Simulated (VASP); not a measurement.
OSZICAR of a VASP run on Ga (alpha):

File OSZICAR:
```
...
DAV:  11     0.369685840191E+01   -0.91455E-05   -0.63122E-05  4472   0.888E-02    0.641E-03
DAV:  12     0.369685695567E+01   -0.14462E-05   -0.14566E-05  4522   0.423E-02    0.923E-04
DAV:  13     0.369685673721E+01   -0.21847E-06   -0.12386E-06  3164   0.106E-02
   1 F= 0.36968567E+01 E0= 0.36971244E+01  d E =0.369686E+01
       N       E                     dE             d eps       ncg     rms          rms(c)
DAV:   1    -0.147726921209E+02   -0.18470E+02   -0.30709E+02  3982   0.283E+02    0.236E+01
DAV:   2    -0.118494713166E+01    0.13588E+02   -0.22017E+01  4654   0.581E+01    0.115E+01
DAV:   3     0.277555057179E+01    0.39605E+01   -0.99808E+00  4829   0.391E+01    0.118E+00
DAV:   4     0.314586721192E+01    0.37032E+00   -0.15279E+00  4738   0.158E+01    0.102E+00
DAV:   5     0.318193096655E+01    0.36064E-01   -0.52715E-02  4430   0.228E+00    0.139E-01
DAV:   6     0.318183685013E+01   -0.94116E-04   -0.66531E-03  5676   0.658E-01    0.980E-02
DAV:   7     0.318215853570E+01    0.32169E-03   -0.18159E-03  4853   0.496E-01    0.256E-02
DAV:   8     0.318217547327E+01    0.16938E-04   -0.17232E-04  4145   0.131E-01    0.717E-03
DAV:   9     0.318217604938E+01    0.57610E-06   -0.21790E-05  4626   0.449E-02    0.603E-03
DAV:  10     0.318217719300E+01    0.11436E-05   -0.67923E-06  4335   0.221E-02    0.297E-03
DAV:  11     0.318217697419E+01   -0.21881E-06   -0.27763E-06  3161   0.183E-02
   2 F= 0.31821770E+01 E0= 0.31821682E+01  d E =-.514680E+00
       N       E                     dE             d eps       ncg     rms          rms(c)
DAV:   1    -0.101973490112E+01   -0.42019E+01   -0.64760E+01  4381   0.112E+02    0.115E+01
DAV:   2     0.222799626015E+01    0.32477E+01   -0.60571E+00  4731   0.302E+01    0.541E+00
DAV:   3     0.307570806386E+01    0.84771E+00   -0.17587E+00  4864   0.163E+01    0.778E-01
DAV:   4     0.316279692902E+01    0.87089E-01   -0.33630E-01  4801   0.728E+00    0.291E-01
DAV:   5     0.316822745548E+01    0.54305E-02   -0.29994E-02  4618   0.212E+00    0.545E-02
DAV:   6     0.316810320082E+01   -0.12425E-03   -0.17549E-03  4492   0.312E-01    0.389E-02
DAV:   7     0.316813852654E+01    0.35326E-04   -0.31165E-04  4855   0.188E-01    0.103E-02
DAV:   8     0.316814192033E+01    0.33938E-05   -0.43122E-05  4817   0.591E-02    0.383E-03
DAV:   9     0.316814219887E+01    0.27853E-06   -0.92226E-06  4735   0.329E-02
   3 F= 0.31681422E+01 E0= 0.31683215E+01  d E =-.528715E+00
       N       E                     dE             d eps       ncg     rms          rms(c)
DAV:   1     0.265055404271E+01   -0.51759E+00   -0.69617E+00  4577   0.322E+01    0.415E+00
DAV:   2     0.305829988510E+01    0.40775E+00   -0.99934E-01  4717   0.128E+01    0.180E+00
DAV:   3     0.314843050258E+01    0.90131E-01   -0.11218E-01  4857   0.396E+00    0.424E-01
DAV:   4     0.316019383745E+01    0.11763E-01   -0.14300E-02  4921   0.140E+00    0.210E-02
DAV:   5     0.316017388705E+01   -0.19950E-04   -0.14594E-04  5103   0.104E-01    0.119E-02
DAV:   6     0.316015918704E+01   -0.14700E-04   -0.26247E-05  4901   0.464E-02    0.483E-03
DAV:   7     0.316015816877E+01   -0.10183E-05   -0.22629E-06  3388   0.141E-02    0.223E-03
DAV:   8     0.316015650439E+01   -0.16644E-05   -0.15487E-06  2915   0.953E-03    0.339E-04
DAV:   9     0.316015649360E+01   -0.10790E-07   -0.16777E-07  2166   0.430E-03
   4 F= 0.31601565E+01 E0= 0.31600589E+01  d E =-.536700E+00
       N       E                     dE             d eps       ncg     rms          rms(c)
DAV:   1     0.314280308160E+01   -0.17353E-01   -0.24075E-01  4542   0.617E+00    0.758E-01
DAV:   2     0.315649933140E+01    0.13696E-01   -0.31290E-02  4696   0.224E+00    0.335E-01
DAV:   3     0.315964354215E+01    0.31442E-02   -0.44836E-03  4864   0.810E-01    0.712E-02
DAV:   4     0.316001233179E+01    0.36879E-03   -0.58440E-04  4971   0.292E-01    0.473E-03
DAV:   5     0.316001293335E+01    0.60155E-06   -0.94499E-06  4416   0.291E-02
   5 F= 0.31600129E+01 E0= 0.31599006E+01  d E =-.536844E+00
       N       E                     dE             d eps       ncg     rms          rms(c)
DAV:   1     0.315442842212E+01   -0.55839E-02   -0.11492E-01  4682   0.237E+00    0.420E-01
DAV:   2     0.315741667991E+01    0.29883E-02   -0.60375E-03  4334   0.122E+00    0.253E-01
DAV:   3     0.315914486652E+01    0.17282E-02   -0.30771E-03  5043   0.712E-01    0.213E-02
DAV:   4     0.315903913823E+01   -0.10573E-03   -0.12649E-03  4164   0.382E-01    0.179E-02
DAV:   5     0.315904132131E+01    0.21831E-05   -0.82246E-05  5700   0.703E-02    0.900E-03
DAV:   6     0.315904189649E+01    0.57518E-06   -0.36824E-06  3425   0.359E-02
   6 F= 0.31590419E+01 E0= 0.31590524E+01  d E =-.971037E-03
       N       E                     dE             d eps       ncg     rms          rms(c)
DAV:   1     0.311555134571E+01   -0.43490E-01   -0.10312E+00  4675   0.710E+00    0.126E+00
DAV:   2     0.314245811143E+01    0.26907E-01   -0.55559E-02  4334   0.345E+00    0.756E-01
DAV:   3     0.315783035837E+01    0.15372E-01   -0.27109E-02  5057   0.203E+00    0.656E-02
DAV:   4     0.315690076116E+01   -0.92960E-03   -0.10996E-02  4171   0.111E+00    0.534E-02
DAV:   5     0.315691012562E+01    0.93645E-05   -0.68077E-04  5697   0.193E-01    0.259E-02
DAV:   6     0.315691677692E+01    0.66513E-05   -0.31796E-05  4505   0.989E-02    0.570E-03
DAV:   7     0.315691608941E+01   -0.68750E-06   -0.12419E-05  4488   0.375E-02    0.148E-03
DAV:   8     0.315691644839E+01    0.35898E-06   -0.13691E-06  2308   0.137E-02
   7 F= 0.31569164E+01 E0= 0.31570561E+01  d E =-.309648E-02
       N       E                     dE             d eps       ncg     rms          rms(c)
DAV:   1     0.299362973345E+01   -0.16329E+00   -0.41029E+00  4675   0.142E+01    0.250E+00
DAV:   2     0.310062806722E+01    0.10700E+00   -0.23005E-01  4292   0.619E+00    0.150E+00
DAV:   3     0.315975115655E+01    0.59123E-01   -0.10894E-01  5167   0.374E+00    0.154E-01
DAV:   4     0.315688084030E+01   -0.28703E-02   -0.36627E-02  4150   0.198E+00    0.117E-01
DAV:   5     0.315697562816E+01    0.94788E-04   -0.23526E-03  5619   0.325E-01    0.505E-02
DAV:   6     0.315700345827E+01    0.27830E-04   -0.13926E-04  6021   0.173E-01    0.103E-02
DAV:   7     0.315700287193E+01   -0.58634E-06   -0.31163E-05  4332   0.585E-02    0.153E-03
DAV:   8     0.315700282187E+01   -0.50060E-07   -0.27685E-06  3352   0.137E-02
   8 F= 0.31570028E+01 E0= 0.31576284E+01  d E =-.301011E-02
       N       E                     dE             d eps       ncg     rms          rms(c)
DAV:   1     0.313762481209E+01   -0.19378E-01   -0.48734E-01  4689   0.484E+00    0.851E-01
DAV:   2     0.314983746605E+01    0.12213E-01   -0.23682E-02  4329   0.227E+00    0.515E-01
DAV:   3     0.315679155748E+01    0.69541E-02   -0.12943E-02  5015   0.140E+00    0.478E-02
DAV:   4     0.315641565195E+01   -0.37591E-03   -0.49027E-03  4115   0.779E-01    0.369E-02
DAV:   5     0.315641609751E+01    0.44556E-06   -0.32733E-04  5754   0.154E-01    0.138E-02
DAV:   6     0.315641746148E+01    0.13640E-05   -0.12370E-05  4409   0.464E-02    0.386E-03
DAV:   7     0.315641778690E+01    0.32543E-06   -0.44146E-06  4233   0.275E-02
   9 F= 0.31564178E+01 E0= 0.31567552E+01  d E =-.359515E-02
       N       E                     dE             d eps       ncg     rms          rms(c)
DAV:   1     0.313927134955E+01   -0.17146E-01   -0.43841E-01  4696   0.459E+00    0.809E-01
DAV:   2     0.315033588752E+01    0.11065E-01   -0.21479E-02  4335   0.218E+00    0.490E-01
DAV:   3     0.315667604966E+01    0.63402E-02   -0.11880E-02  5011   0.134E+00    0.441E-02
DAV:   4     0.315632400121E+01   -0.35205E-03   -0.45046E-03  4150   0.741E-01    0.351E-02
DAV:   5     0.315632752480E+01    0.35236E-05   -0.30780E-04  5683   0.143E-01    0.148E-02
DAV:   6     0.315632945793E+01    0.19331E-05   -0.12093E-05  4318   0.525E-02    0.367E-03
DAV:   7     0.315632969232E+01    0.23439E-06   -0.47735E-06  4169   0.277E-02
  10 F= 0.31563297E+01 E0= 0.31565081E+01  d E =-.368324E-02
       N       E                     dE             d eps       ncg     rms          rms(c)
DAV:   1     0.314201040487E+01   -0.14319E-01   -0.41978E-01  4976   0.613E+00    0.736E-01
DAV:   2     0.315212259327E+01    0.10112E-01   -0.44732E-02  4759   0.278E+00    0.349E-01
DAV:   3     0.315533426479E+01    0.32117E-02   -0.49078E-03  5741   0.747E-01    0.892E-02
DAV:   4     0.315560248741E+01    0.26822E-03   -0.13344E-03  4281   0.324E-01    0.144E-02
DAV:   5     0.315559649650E+01   -0.59909E-05   -0.12661E-04  4598   0.121E-01    0.533E-03
DAV:   6     0.315560063315E+01    0.41366E-05   -0.22961E-05  4658   0.574E-02    0.180E-03
DAV:   7     0.315560045308E+01   -0.18007E-06   -0.15146E-06  2444   0.136E-02
  11 F= 0.31556005E+01 E0= 0.31558409E+01  d E =-.729239E-03
       N       E                     dE             d eps       ncg     rms          rms(c)
DAV:   1     0.315283044909E+01   -0.27702E-02   -0.80870E-02  4912   0.268E+00    0.324E-01
DAV:   2     0.315477410986E+01    0.19437E-02   -0.88058E-03  4759   0.123E+00    0.153E-01
DAV:   3     0.315539173132E+01    0.61762E-03   -0.94924E-04  5860   0.324E-01    0.398E-02
DAV:   4     0.315544819908E+01    0.56468E-04   -0.24571E-04  4341   0.137E-01    0.614E-03
DAV:   5     0.315544774834E+01   -0.45074E-06   -0.22294E-05  4549   0.498E-02    0.210E-03
DAV:   6     0.315544889947E+01    0.11511E-05   -0.32383E-06  2649   0.219E-02    0.775E-04
DAV:   7     0.315544881100E+01   -0.88472E-07   -0.38524E-07  2117   0.693E-03
  12 F= 0.31554488E+01 E0= 0.31557186E+01  d E =-.880881E-03
```

Question: Which electronic solver shows in the log?

Answer: It is blocked Davidson (ALGO = Normal, or the opening steps of other solvers). The INCAR had ALGO = Normal.

Question: Can the final energy be trusted as converged?

Answer: Self-consistency was reached. It stopped with EDIFF = 1E-6, NELM = 100, NSW = 60 and EDIFFG = -0.02 after 12 ionic steps (vdW-DF2, plane waves, VASP's PBE PAW potentials (set 64)). But energy and stress use the plane-wave basis of the starting cell, and the volume grew from 76.3 to 97.0 Å³, so the final energy should be recomputed in a fresh run on the final cell.

The compound is Ga in the alpha structure. This run relaxes it. Symmetry was kept, so distortions that lower it aren't found. The starting cell was far too small for this functional.
